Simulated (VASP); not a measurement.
VASP runs on SnSe$_{2}$ (atoms displaced from the space group 164 structure) share one base input (PBE GGA, plane waves, VASP's PBE PAW potentials (set 64)) and change the settings named in each case.

### KPOINTS
```
Regular mesh
0
Gamma
6 6 3
```

**INCAR**
```
! general
SYSTEM   =  SnSe2
PREC     =  Accurate
ENCUT    =  400
LREAL    =  .False.
LASPH    =  .True.

! electronic loop
EDIFF    =  1E-6
NELM     =  100
ALGO     =  Normal
LMAXMIX  =  4

! smearing
ISMEAR   =  0
SIGMA    =  0.05

! functional
GGA      =  PE

! ions
ISIF     =  2

! output
LWAVE    =  .False.
LCHARG   =  .False.
```

### POSCAR
```
SnSe2
1.0
  1.9529130000  -3.3806500000   0.0000000000
  1.9529130000   3.3806500000   0.0000000000
  0.0000000000   0.0000000000   6.2681320000
Sn Se
1 2
Cart
  0.0000000000   0.0000000000   0.0000000000
  1.9529130000   1.1268855871   1.5670330000
  1.9892410876  -1.1268855871   4.7010990000
```

POTCAR, in this order: Sn_d Se (PBE.64 set). Program: vasp_std.

```tsv
change	irreducible k-points
base run	56
ISYM = -1	108
ISYM = 0	56
ISYM = 1	56
SYMPREC = 1E-3	56
```

The compound is SnSe2 in the 1T layered structure. The cell was not relaxed at this level, atoms are displaced from their ideal sites.
